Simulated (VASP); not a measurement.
Data:

```
AlN
1.0
    5.01179     0.00000     0.00000
    0.00000     5.42171     0.00000
    0.00000     0.00000    24.48823
Al N
12 12
Cartesian
  0.09074   4.80056  15.96316
  2.59664   3.33200  15.96316
  4.99530   2.24628  14.64629
  2.48940   0.46458  14.64629
  5.00604   4.96399  13.01269
  2.50015   3.16858  13.01269
  5.00604   2.25313  11.47554
  2.50015   0.45772  11.47554
  4.99530   4.95713   9.84194
  2.48940   3.17543   9.84194
  0.09074   2.08971   8.52507
  2.59664   0.62115   8.52507
  1.86879   4.97464  16.15304
  4.37469   3.15792  16.15304
  1.89598   2.25939  14.60158
  4.40187   0.45147  14.60158
  1.91024   4.98071  13.03437
  4.41613   3.15185  13.03437
  1.91024   2.26986  11.45386
  4.41613   0.44100  11.45386
  1.89598   4.97024   9.88665
  4.40187   3.16232   9.88665
  1.86879   2.26379   8.33519
  4.37469   0.44707   8.33519
```

Calculation: PBE GGA, VASP's PBE PAW potentials (set 64) (plane waves; VASP). Settings: PREC = Normal, LREAL = Auto, 450 eV cut-off, 4×4×1 Γ-centred mesh, Gaussian smearing of 0.050 eV, potentials Al N.

Predict the energy per atom (σ→0), band gap (on the k-mesh) with the smallest direct gap where there is one.

```
Quantity                                     Result
-----------------------------------  --------------
band gap (on the k-mesh)                    2.96 eV
smallest direct gap (on the k-mesh)         2.96 eV
energy per atom (σ→0)                -7.132 eV/atom
```

The absolute energy has meaning only against runs of the same code, potentials and settings.

The cell is a thin slab with vacuum, built from AlN (wurtzite): (110) face.
